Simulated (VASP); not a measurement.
Level of theory: PBE GGA, VASP's PBE PAW potentials (set 64) (plane waves; VASP 6.6.1).

VASP input:

File POSCAR:
```
NbC
1.0
  0.0000000000   2.1817940000   2.1817940000
  2.1817940000   0.0000000000   2.1817940000
  2.1817940000   2.1817940000   0.0000000000
Nb C
1 1
Direct
  0.0000000000   0.0000000000   0.0000000000
  0.5000000000   0.5000000000   0.5000000000
```

File KPOINTS:
```
K-points
0
Gamma
 10 10 10
```

**INCAR**
```
SYSTEM = NbC
PREC = Accurate
ENCUT = 400
EDIFF = 1E-6
NELM = 100
ALGO = Normal
LREAL = .FALSE.
LASPH = .TRUE.
ISMEAR = 0
SIGMA = 0.1
GGA = PE
LMAXMIX = 4
LWAVE = .FALSE.
LCHARG = .FALSE.
ISIF = 2
```

POTCAR, in this order: Nb_sv C (PBE.64 set). Program: vasp_std.

At this cut-off the stress carries a Pulay error, which pulls relaxed volumes low.

Task: What does the run give for the energy per atom (σ→0), pressure, band gap (on the k-mesh)?

Result: 
```yaml
energy per atom (σ→0): -10.205 eV/atom
band gap (on the k-mesh): none (metal, semimetal or under 0.01 eV)
pressure: 27.20 GPa
```

OSZICAR:
```
...
DAV:   7    -0.204093974552E+02    0.55821E-01   -0.56049E-01  1396   0.778E+00    0.266E+00
DAV:   8    -0.204109703512E+02   -0.15729E-02   -0.87440E-02  1508   0.297E+00    0.460E-01
DAV:   9    -0.204099719014E+02    0.99845E-03   -0.15601E-02  1628   0.843E-01    0.258E-01
DAV:  10    -0.204101095979E+02   -0.13770E-03   -0.11160E-03  1420   0.464E-01    0.393E-02
DAV:  11    -0.204100699274E+02    0.39671E-04   -0.21918E-04  1448   0.107E-01    0.203E-02
DAV:  12    -0.204100681721E+02    0.17553E-05   -0.12527E-05  1628   0.514E-02    0.355E-03
DAV:  13    -0.204100681838E+02   -0.11712E-07   -0.36123E-07   748   0.709E-03
   1 F= -.20410068E+02 E0= -.20409328E+02  d E =-.148106E-02
```

The structure comes from a computed database's NbC entry; how it stands against other phases isn't given here. The cell was not relaxed at this level, and its lattice was deliberately scaled by 0.98 from the database's, which makes the volume 5.9 % smaller: the pressure is that of a compressed cell. The electron count is odd and the run is not spin-polarised, which forces a metal.
